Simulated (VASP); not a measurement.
# Si (a cell with a defect) in VASP: notebook, part 3 of 3

VASP 6.6.1.

**6. Single point, LDA**

File INCAR:

```
SYSTEM = Si
ALGO     = Normal         ! electronic algorithm
EDIFF    = 1E-6           ! SCF threshold, eV
ENCUT    = 520            ! plane-wave cutoff, eV
GGA      = CA             ! functional
ISIF     = 2              ! what is computed and relaxed
ISMEAR   = 0              ! smearing method
LASPH    = .True.         ! aspherical terms in the spheres
LCHARG   = .False.        ! write CHGCAR
LREAL    = Auto         
LWAVE    = .False.        ! write WAVECAR
NBANDS   = 48             ! bands
NELM     = 80             ! most SCF steps
PREC     = Accurate       ! precision mode
SIGMA    = 0.05           ! smearing width, eV
```

File KPOINTS:

```
k-points
0
Gamma
  2 2 2
  0 0 0
```

File POSCAR:

```
Si
1.0
    0.0000000000      5.4300000000      5.4300000000
    5.4300000000      0.0000000000      5.4300000000
    5.4300000000      5.4300000000      0.0000000000
Si
17
Direct
   -0.0221174954      0.0663672192     -0.0219499079
    0.1306001842      0.1286808471      0.1307460405
    0.0097518416     -0.0129999079      0.5017906998
    0.1305841621      0.1286906077      0.6103160221
    0.0147396869      0.5010089319      0.0148501842
    0.1051045120      0.6847267956      0.1052313996
    0.0147294659      0.5010180479      0.4696968692
    0.1424329650      0.6155736648      0.6211381215
    0.5016390424     -0.0130092081      0.0099103131
    0.6101526703      0.1286852670      0.1307414365
    0.5016314917     -0.0129961326      0.5017856354
    0.6386479742      0.0840641805      0.6388113260
    0.4695667587      0.5010118785      0.0148529466
    0.6210181400      0.6155728361      0.1425639963
    0.5137691529      0.4587350829      0.5138965930
    0.6210226519      0.6155806630      0.6211324125
    0.8276428177      0.5170807551      0.8277927256
```

Potentials or basis: VASP PAW LDA potentials, release 64 (Si).

On the command line:

```console
$ cat potpaw_LDA.64/Si/POTCAR > POTCAR
$ mpirun -np 1 vasp_std > vasp.out
```

OUTCAR:

```text
SYSTEM = Si
   EDIFF = 1E-6
   ENCUT = 520
   GGA = CA
   ISIF = 2
   ISMEAR = 0
   LASPH = .True.
   LREAL = Auto
   NELM = 80
   PREC = Accurate

 ion  position               nearest neighbor table
   1  0.978  0.066  0.978-   2 2.34  10 2.34   4 2.34   6 2.39  17 2.83
   2  0.131  0.129  0.131-   9 2.33   3 2.33   5 2.34   1 2.34
   3  0.010  0.987  0.502-   8 2.33   2 2.33   4 2.33  12 2.33
   4  0.131  0.129  0.610-  11 2.33   3 2.33   7 2.34   1 2.34
   5  0.015  0.501  0.015-   6 2.32   2 2.34  17 2.42   8 2.47  14 2.47
   6  0.105  0.685  0.105-  13 2.32   7 2.32   5 2.32   1 2.39
   7  0.015  0.501  0.470-   6 2.32   4 2.34  17 2.42   8 2.47  16 2.47
   8  0.142  0.616  0.621-   3 2.33  15 2.34  17 2.39   7 2.47   5 2.47
   9  0.502  0.987  0.010-  14 2.33   2 2.33  10 2.33  12 2.33
  10  0.610  0.129  0.131-   9 2.33  11 2.33  13 2.34   1 2.34
  11  0.502  0.987  0.502-  16 2.33  10 2.33   4 2.33  12 2.33
  12  0.639  0.084  0.639-   9 2.33  11 2.33   3 2.33  15 2.35
  13  0.470  0.501  0.015-   6 2.32  10 2.34  17 2.42  16 2.47  14 2.47
  14  0.621  0.616  0.143-   9 2.33  15 2.34  17 2.39   5 2.47  13 2.47
  15  0.514  0.459  0.514-  14 2.34  16 2.34   8 2.34  12 2.35
  16  0.621  0.616  0.621-  11 2.33  15 2.34  17 2.39   7 2.47  13 2.47
  17  0.828  0.517  0.828-  14 2.39  16 2.39   8 2.39  13 2.42   5 2.42   7 2.42   1 2.83

  LATTYP: Found a face centered cubic cell.
 ALAT       =    10.8600000000

  Lattice vectors:

 A1 = (   0.0000000000,   5.4300000000,   5.4300000000)
 A2 = (   5.4300000000,   0.0000000000,   5.4300000000)
 A3 = (   5.4300000000,   5.4300000000,   0.0000000000)

Analysis of symmetry for initial positions (statically):
=====================================================================
 Subroutine PRICEL returns:
 Original cell was already a primitive cell.

 Routine SETGRP: Setting up the symmetry group for a
 face centered cubic supercell.

 Subroutine GETGRP returns: Found  1 space group operations
 (whereof  1 operations were pure point group operations)
 out of a pool of 48 trial point group operations.
[... 153 lines left out ...]
   GGA     = CA    functional components
   LHFCALC =     F    Hartree Fock is set to
   AEXX    =    0.0000 exact exchange contribution
   IVDW    =     0    specifies the selected vdW correction
   LEPSILON=     F    determine dielectric tensor
   LRPA    =     F    only Hartree local field effects (RPA)
 non-spin polarized calculation
 Gauss-broadening in eV      SIGMA  =   0.05
  energy-cutoff  :      520.00
  volume of cell :      320.21
 maximum number of plane-waves:      8646
 NGX is ok and might be reduce to    60
   NGX = 29   NGY = 29   NGZ = 29

 number of electron      67.9999999 magnetization

 Free energy of the ion-electron system (eV)
  ---------------------------------------------------
  ext. energy  EPLUGINS =         0.00000000
  ---------------------------------------------------
  free energy    TOTEN  =       -97.25226467 eV

  energy without entropy =      -97.24026716  energy(sigma->0) =      -97.24626591

 E-fermi :   6.5984     XC(G=0):  -9.8631

 val. band max:        6.5587989171   @ k =   0.5000   0.0000   0.5000
 cond. band min:       6.6249386575   @ k =   0.0000   0.0000   0.0000
 fundamental gap:      0.0661397404
 Fermi energy:         6.5983958900

 k-point     1 :       0.0000    0.0000    0.0000
  band No.  band energies     occupation
      1      -6.2693      2.00000
      2      -3.9280      2.00000
      3      -3.6720      2.00000
      4      -3.6719      2.00000
      5      -3.4176      2.00000
      6      -2.6342      2.00000
[... 381 lines left out ...]
     45      10.2052      0.00000
     46      10.3396      0.00000
 [bands above 46 left out]

------------------------ aborting loop because EDIFF is reached ----------------------------------------

  FORCE on cell =-STRESS in cart. coord.  units (eV):
  Direction    XX          YY          ZZ          XY          YZ          ZX
  --------------------------------------------------------------------------------------
  -------------------------------------------------------------------------------------
  Total        2.1543617      2.1557254      2.1541924      0.7776142      0.7779875     -0.7778624
  in kB       10.7795271     10.7863507     10.7786800      3.8908572      3.8927248     -3.8920991
  external PRESSURE =      10.7815193 kB  Pullay stress =       0.0000000 kB

 VOLUME and BASIS-vectors are now :
 -----------------------------------------------------------------------------
  energy-cutoff  :      520.00
  volume of cell :      320.21
      direct lattice vectors                 reciprocal lattice vectors
     0.000000000  5.430000000  5.430000000    -0.092081031  0.092081031  0.092081031
     5.430000000  0.000000000  5.430000000     0.092081031 -0.092081031  0.092081031
     5.430000000  5.430000000  0.000000000     0.092081031  0.092081031 -0.092081031

 POSITION                                       TOTAL-FORCE (eV/Angst)
 -----------------------------------------------------------------------------------
      5.67119     10.62071      5.67028         0.028127     -0.030315      0.029368
      1.40869      1.41911      1.40790        -0.000473      0.022456     -0.000476
      8.08413      2.77768      5.41236        -0.016041      0.016003      0.004983
      4.01281      4.02309      1.40786        -0.023042      0.000614     -0.001082
      2.80112      0.16067      2.80052         0.005711     -0.012511      0.005395
      4.28947      1.14212      4.28878        -0.005926      0.006715     -0.006632
[... 9 lines left out ...]
      6.71535      6.74490      6.71476         0.028369      0.041372      0.027583
      7.30266      8.98902      7.30185        -0.028446      0.027451     -0.027815
 -----------------------------------------------------------------------------------
    total drift:                                0.002164     -0.007871      0.005546

  FREE ENERGIE OF THE ION-ELECTRON SYSTEM (eV)
  ---------------------------------------------------
  free  energy   TOTEN  =       -97.2522646662 eV

  energy  without entropy=      -97.2402671618  energy(sigma->0) =      -97.24626591
```

stdout:

```text
POSCAR found type information on POSCAR Si
 POSCAR found :  1 types and      17 ions
 scaLAPACK will be used
 LDA part: xc-table for (Slater(with rela. corr.)+CA(PZ))
 , standard interpolation
 POSCAR, INCAR and KPOINTS ok, starting setup
 FFT: planning ... GRIDC
 FFT: planning ... GRID_SOFT
 FFT: planning ... GRID
 WAVECAR not read
 entering main loop
```

It took 2.1 min on 1 thread of Intel Xeon 6975P-C (Granite Rapids), shared host; peak memory 0.37 GiB.

What came out:

| Property | Result |
| --- | --- |
| Free energy | -97.2523 eV |
| Pressure | 1.1 GPa |
| Largest force | 0.057 eV/Å |
| Band gap on the k mesh | 0.07 eV |

Forces on the atoms (eV/Å):
```
Si   0.028 -0.030  0.029
Si   0.000  0.022  0.000
Si  -0.016  0.016  0.005
Si  -0.023  0.001 -0.001
Si   0.006 -0.013  0.005
Si  -0.006  0.007 -0.007
Si   0.013 -0.005  0.005
Si   0.028 -0.027 -0.041
Si   0.005  0.016 -0.016
Si  -0.001  0.001 -0.022
Si  -0.016 -0.005 -0.016
Si   0.002 -0.003  0.003
Si   0.005 -0.005  0.013
Si  -0.041 -0.027  0.028
Si   0.017 -0.015  0.016
Si   0.028  0.041  0.028
Si  -0.028  0.027 -0.028
```

Stress tensor (GPa, compression positive):
```
 1.08  0.39 -0.39
 0.39  1.08  0.39
-0.39  0.39  1.08
```

Caveat: the k points lie up to 0.50 Å⁻¹ apart.

**7. Summary**

| cell | gap on the mesh (eV) | pressure (GPa) | largest force (eV/Å) |
| --- | --- | --- | --- |
| as given, atomic positions A | none | 1.5 | 0.30 |
| as given, atomic positions B | none | 0.9 | 0.07 |
| as given, atomic positions C | none | 0.9 | 0.06 |
| as given, atomic positions D | 0.07 | 1.1 | 0.06 |

Alike in all rows: task single point; level LDA; potentials or basis VASP PAW LDA potentials, release 64 (Si); no spin polarisation; k mesh 2 × 2 × 2; cutoff (eV) 520; smearing gaussian 0.05 eV.

Caveats: all runs use coarse meshes.

Absolute energies hang on the potentials; compare differences alone.
